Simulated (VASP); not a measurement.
OSZICAR of a VASP run on InAgTe$_{2}$ (space group I-42d):

### OSZICAR
```
       N       E                     dE             d eps       ncg     rms          rms(c)
DAV:   1     0.353706310805E+03    0.35371E+03   -0.27030E+04  1572   0.135E+03
DAV:   2    -0.149189629441E+03   -0.50290E+03   -0.48901E+03  1663   0.343E+02
DAV:   3    -0.205676026009E+03   -0.56486E+02   -0.55336E+02  1893   0.137E+02
DAV:   4    -0.208103898055E+03   -0.24279E+01   -0.24163E+01  1816   0.294E+01
DAV:   5    -0.208245801318E+03   -0.14190E+00   -0.14185E+00  2479   0.694E+00    0.126E+01
DAV:   6    -0.197981101557E+03    0.10265E+02   -0.11680E+01  1658   0.388E+01    0.992E+00
DAV:   7    -0.193099401615E+03    0.48817E+01   -0.17070E+00  1629   0.916E+00    0.669E+00
DAV:   8    -0.192600051067E+03    0.49935E+00   -0.10367E+00  1678   0.702E+00    0.257E+00
DAV:   9    -0.191299734832E+03    0.13003E+01   -0.18634E+00  1602   0.767E+00    0.111E+00
DAV:  10    -0.192223299719E+03   -0.92356E+00   -0.36365E-01  1592   0.347E+00    0.460E-01
DAV:  11    -0.192469591945E+03   -0.24629E+00   -0.10846E-01  1687   0.166E+00    0.462E-01
DAV:  12    -0.192520498633E+03   -0.50907E-01   -0.53400E-02  1644   0.123E+00    0.461E-01
DAV:  13    -0.192526964985E+03   -0.64664E-02   -0.91899E-03  1626   0.643E-01    0.201E-01
DAV:  14    -0.192529126190E+03   -0.21612E-02   -0.19387E-02  1599   0.625E-01    0.151E-01
DAV:  15    -0.192530313728E+03   -0.11875E-02   -0.16465E-03  1674   0.282E-01    0.166E-01
DAV:  16    -0.192530431935E+03   -0.11821E-03   -0.44139E-05  2190   0.320E-02    0.175E-01
DAV:  17    -0.192532437588E+03   -0.20057E-02   -0.54296E-03  1597   0.385E-01    0.126E-01
DAV:  18    -0.192532161760E+03    0.27583E-03   -0.70522E-04  2021   0.148E-01    0.993E-02
DAV:  19    -0.192532877142E+03   -0.71538E-03   -0.52676E-04  1617   0.118E-01    0.637E-02
DAV:  20    -0.192532945473E+03   -0.68331E-04   -0.10220E-04  2087   0.545E-02    0.599E-02
DAV:  21    -0.192532948069E+03   -0.25951E-05   -0.82260E-06  1494   0.209E-02    0.632E-02
DAV:  22    -0.192532955048E+03   -0.69792E-05   -0.43985E-06  1411   0.130E-02    0.647E-02
DAV:  23    -0.192532956030E+03   -0.98211E-06   -0.49755E-07   912   0.444E-03
   1 F= -.19253296E+03 E0= -.19253296E+03  d E =-.192533E+03
```

Problem. Which electronic solver shows in the log?

Solution. It is blocked Davidson (ALGO = Normal, or the opening steps of other solvers). The INCAR had ALGO = Normal.

Problem. Can the final energy be trusted as converged?

Solution. The calculation finished and met its thresholds. It stopped with EDIFF = 1E-6, NELM = 100, NSW = 60 and EDIFFG = -0.02 after 1 ionic step (r2SCAN meta-GGA, plane waves, VASP's PBE PAW potentials (set 64)).

The structure comes from a computed database's InAgTe2 entry (I-42d); how it stands against other phases isn't given here. It was relaxed first. The start is the result of an earlier pass.
